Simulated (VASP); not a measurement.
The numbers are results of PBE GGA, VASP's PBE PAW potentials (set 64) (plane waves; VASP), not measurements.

Input for VASP

File POSCAR:
```
LiF
1
    0.0000000000     2.0150000000     2.0150000000
    2.0150000000     0.0000000000     2.0150000000
    2.0150000000     2.0150000000     0.0000000000
Li F
1 1
Direct
  0.0000000000   0.0000000000   0.0000000000
  0.5000000000   0.5000000000   0.5000000000
```

File KPOINTS:
```
K-points
0
G
  4 4 4
```

### INCAR
```
# general
SYSTEM  = LiF
PREC    = Normal
ENCUT   = 500
LREAL   = .FALSE.
LASPH   = .TRUE.
NBANDS  = 240

# electronic loop
EDIFF   = 1E-8
NELM    = 1
ALGO    = Exact

# smearing
ISMEAR  = 0
SIGMA   = 0.01

# functional
GGA     = PE

# output
LWAVE   = .TRUE.
LCHARG  = .FALSE.

# other
LOPTICS = .TRUE.
```

POTCAR, in this order: Li_sv_GW F_GW_new (PBE.64 set). Program: vasp_std. Read from the step before: WAVECAR.

The run wrote:

File OSZICAR:
```
       N       E                     dE             d eps       ncg     rms          rms(c)
DIA:   1    -0.114086990923E+02   -0.11409E+02    0.00000E+00     0   0.000E+00
   1 F= -.11408699E+02 E0= -.11408699E+02  d E =0.000000E+00
 imaginary and real dielectric function
```

File OUTCAR:
```


 plasma frequency squared (from intraband transitions) (eV^2)
  --------------------------------------------------------------------------------------
       0.000       0.000       0.000
       0.000       0.000       0.000
       0.000       0.000       0.000

 plasma frequency squared (from interband transitions, int dw w eps(2)(w)) (eV^2)
  --------------------------------------------------------------------------------------
     831.487       0.000       0.000      -0.000      -0.000       0.000
       0.000       0.000     831.487       0.000       0.000       0.000
      -0.000      -0.000       0.000      -0.000     831.487       0.000
```
(Selected blocks of OUTCAR.)

**OUTCAR**
```
 val. band max:       -1.0127133388   @ k =   0.0000   0.0000   0.0000

 cond. band min:       8.0323855538   @ k =   0.0000   0.0000   0.0000



 k-point     1 :       0.0000    0.0000    0.0000
  band No.  band energies     occupation
      1     -41.9117      2.00000
      2     -20.9728      2.00000
      3      -1.0136      2.00000
      4      -1.0127      2.00000
      5      -1.0127      2.00000
      6       8.0324      0.00000
      7      22.9068      0.00000
      8      22.9073      0.00000
      9      22.9073      0.00000
     10      23.3081      0.00000
     11      23.3081      0.00000
     12      23.3081      0.00000
     13      26.2810      0.00000
     14      30.4638      0.00000
     15      30.4638      0.00000
     16      43.8473      0.00000
     17      43.8478      0.00000
     18      43.8478      0.00000
     19      47.5828      0.00000
     20      63.7226      0.00000
     21      63.7226      0.00000
     22      63.7226      0.00000
     23      66.3005      0.00000
     24      67.4060      0.00000
     25      67.4060      0.00000
     26      68.3589      0.00000
     27      68.3590      0.00000
     28      68.3590      0.00000
     29      68.4971      0.00000
     30      68.4971      0.00000
     31      68.4972      0.00000
     32      83.4404      0.00000
     33      83.4404      0.00000
     34      89.5401      0.00000
     35      89.5401      0.00000
     36      89.5401      0.00000
     37      94.0787      0.00000
     38      94.0787      0.00000
     39      94.0789      0.00000
     40      95.7092      0.00000
     41      95.7097      0.00000
     42      95.7097      0.00000
     43      96.7108      0.00000
     44      96.7108      0.00000
     45      96.7108      0.00000
     46      97.0660      0.00000
     47      98.4876      0.00000
     48      98.4876      0.00000
     49      98.4887      0.00000
     50      99.2023      0.00000
     51      99.2023      0.00000
     52      99.2023      0.00000
...
```

The density is held fixed in this step, so its total energy and stress have no physical meaning.

The compound is LiF in the rock salt structure. The cell was not relaxed at this level. The k-mesh is coarse (spacing up to 0.68 per Å, 2π included), so the numbers may not be converged in it.
